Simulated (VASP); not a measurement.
All values below come from PBE GGA, VASP's PBE PAW potentials (set 64) (plane waves; VASP).

A VASP calculation is set up with these files.

**KPOINTS**
```
Automatic mesh
0
Gamma
9 9 10
0 0 0
```

INCAR:
```
SYSTEM = Sb
PREC = Accurate; ENCUT = 400; LREAL = .False.
LASPH = .True.; NELECT = 9.9
EDIFF = 1E-6; NELM = 100; ALGO = Normal
LMAXMIX = 4
ISMEAR = 0; SIGMA = 0.05
GGA = PE
ISIF = 2
LWAVE = .False.; LCHARG = .False.
```

**POSCAR**
```
Sb
1
    3.9742660000    -2.1258700000     0.0000000000
    3.9742660000     2.1258700000     0.0000000000
    2.7957250000     0.0000000000     3.4710010000
Sb
2
Direct
  0.2335000000   0.2335000000   0.2335000000
  0.7724790000   0.7724790000   0.7665000000
```

POTCAR, in this order: Sb (PBE.64 set). Program: vasp_std.

The resulting files:

OUTCAR:
```
 ion  position               nearest neighbor table
   1  0.233  0.233  0.233-   2 2.85   2 2.85   2 2.85   2 3.34   2 3.34   2 3.39
   2  0.772  0.772  0.767-   1 2.85   1 2.85   1 2.85   1 3.34   1 3.34   1 3.39
  LATTYP: Found a base centered monoclinic cell.
 ALAT       =     7.3312500518
 B/A-ratio  =     0.5799474810
 C/A-ratio  =     0.6079313141
 COS(beta)  =    -0.5357657243
 Subroutine PRICEL returns:
 Original cell was already a primitive cell.
 Subroutine GETGRP returns: Found  4 space group operations
The static configuration has the point symmetry C_1h.
 The point group associated with its full space group is C_2h.
The dynamic configuration has the point symmetry C_1h.
 Subroutine INISYM returns: Found  4 space group operations
 Subroutine IBZKPT returns following result:
 Found    230 irreducible k-points:

 Following reciprocal coordinates:
            Coordinates               Weight
  0.000000  0.000000  0.000000      1.000000
  0.111111 -0.000000  0.000000      4.000000
  0.222222 -0.000000 -0.000000      4.000000
  0.333333  0.000000  0.000000      4.000000
  0.444444 -0.000000 -0.000000      4.000000
  0.111111  0.111111  0.000000      2.000000
  0.222222  0.111111  0.000000      4.000000
  0.333333  0.111111  0.000000      4.000000
  0.444444  0.111111 -0.000000      4.000000
 -0.444444  0.111111  0.000000      4.000000
 -0.333333  0.111111  0.000000      4.000000
 -0.222222  0.111111  0.000000      4.000000
 -0.111111  0.111111  0.000000      2.000000
  0.222222  0.222222 -0.000000      2.000000
  0.333333  0.222222 -0.000000      4.000000
  0.444444  0.222222  0.000000      4.000000
 -0.444444  0.222222  0.000000      4.000000
 -0.333333  0.222222  0.000000      4.000000
 -0.222222  0.222222  0.000000      2.000000
  0.333333  0.333333  0.000000      2.000000
  0.444444  0.333333 -0.000000      4.000000
 -0.444444  0.333333  0.000000      4.000000
 -0.333333  0.333333  0.000000      2.000000
  0.444444  0.444444 -0.000000      2.000000
 -0.444444  0.444444  0.000000      2.000000
  0.000000  0.000000  0.100000      2.000000
  0.111111 -0.000000  0.100000      4.000000
  0.222222 -0.000000  0.100000      4.000000
  0.333333  0.000000  0.100000      4.000000
  0.444444 -0.000000  0.100000      4.000000
 -0.444444  0.000000  0.100000      4.000000
 -0.333333  0.000000  0.100000      4.000000
 -0.222222  0.000000  0.100000      4.000000
 -0.111111  0.000000  0.100000      4.000000
  0.111111  0.111111  0.100000      2.000000
  0.222222  0.111111  0.100000      4.000000
  0.333333  0.111111  0.100000      4.000000
  0.444444  0.111111  0.100000      4.000000
 -0.444444  0.111111  0.100000      4.000000
 -0.333333  0.111111  0.100000      4.000000
   k-points           NKPTS =    230   k-points in BZ     NKDIM =    230   number of bands    NBANDS=      9
   number of dos      NEDOS =    301   number of ions     NIONS =      2
   total plane-waves  NPLWV =  27000
   dimension x,y,z NGX =    30 NGY =   30 NGZ =   30
   dimension x,y,z NGXF=    60 NGYF=   60 NGZF=   60
   ions per type =               2
   PREC   = accura    normal or accurate (medium, high low for compatibility)
   ISTART =      0    job   : 0-new  1-cont  2-samecut
   ICHARG =      2    charge: 1-file 2-atom 10-const
   ISPIN  =      1    spin polarized calculation?
   LNONCOLLINEAR =      F non collinear calculations
   LSORBIT =      F    spin-orbit coupling
   INIWAV =      1    electr: 0-lowe 1-rand  2-diag
   ENCUT  =  400.0 eV  29.40 Ry    5.42 a.u.   7.35  7.35  7.27*2*pi/ulx,y,z
   NELM   =    100;   NELMIN=  2; NELMDL= -5     # of ELM steps
...
```

**OSZICAR**
```
       N       E                     dE             d eps       ncg     rms          rms(c)
DAV:   1     0.308371783947E+02    0.30837E+02   -0.28442E+03  4140   0.625E+02
DAV:   2    -0.762105191150E+01   -0.38458E+02   -0.37614E+02  5839   0.113E+02
DAV:   3    -0.891995595718E+01   -0.12989E+01   -0.12842E+01  5096   0.253E+01
DAV:   4    -0.893044495736E+01   -0.10489E-01   -0.10484E-01  5107   0.256E+00
DAV:   5    -0.893052476468E+01   -0.79807E-04   -0.79807E-04  4821   0.225E-01    0.327E+00
DAV:   6    -0.893235100871E+01   -0.18262E-02   -0.37702E-03  4700   0.477E-01    0.197E+00
DAV:   7    -0.893083161253E+01    0.15194E-02   -0.88028E-03  4383   0.756E-01    0.716E-02
DAV:   8    -0.893091240833E+01   -0.80796E-04   -0.27323E-04  4647   0.134E-01    0.424E-02
DAV:   9    -0.893096198301E+01   -0.49575E-04   -0.95134E-05  4379   0.685E-02    0.823E-03
DAV:  10    -0.893096603025E+01   -0.40472E-05   -0.98850E-06  4881   0.229E-02    0.600E-03
DAV:  11    -0.893096607538E+01   -0.45135E-07   -0.15546E-06  3976   0.942E-03
   1 F= -.89309661E+01 E0= -.89306699E+01  d E =-.592297E-03
```

### OUTCAR
```
------------------------ aborting loop because EDIFF is reached ----------------------------------------
  FORCE on cell =-STRESS in cart. coord.  units (eV):
  Direction    XX          YY          ZZ          XY          YZ          ZX
  --------------------------------------------------------------------------------------
  Total        0.5224492      0.7966769      0.8527410      0.0000000      0.0000000      0.1210736
  in kB       14.2717187     21.7627834     23.2942837      0.0000000      0.0000000      3.3073629
  external PRESSURE =      19.7762619 kB  Pullay stress =       0.0000000 kB
  volume of cell :       58.65
      direct lattice vectors                 reciprocal lattice vectors
     3.974266000 -2.125870000  0.000000000     0.125809395 -0.235197825 -0.101333440
     3.974266000  2.125870000  0.000000000     0.125809395  0.235197825 -0.101333440
     2.795725000  0.000000000  3.471001000     0.000000000  0.000000000  0.288101329
 POSITION                                       TOTAL-FORCE (eV/Angst)
 -----------------------------------------------------------------------------------
      2.50878      0.00000      0.81048         0.600785      0.000000      0.248590
      8.28300      0.00000      2.66052        -0.600785      0.000000     -0.248590
 -----------------------------------------------------------------------------------
    total drift:                               -0.000001      0.000000      0.000000
  FREE ENERGIE OF THE ION-ELECTRON SYSTEM (eV)
  ---------------------------------------------------
  free  energy   TOTEN  =        -8.9309660754 eV

  energy  without entropy=       -8.9303737787  energy(sigma->0) =       -8.93066993
```
(Selected blocks of OUTCAR.)

The cell is charged, with a uniform compensating background.

The crystal is Sb in a distorted a7 structure: the cell is slightly strained and one atom is displaced, which lowers the symmetry to C2/m. The cell was not relaxed at this level. The run is one of a series of settings (ISMEAR = 0, NELECT = 9.9, SIGMA = 0.05 against the base run), some of them coarse on purpose.
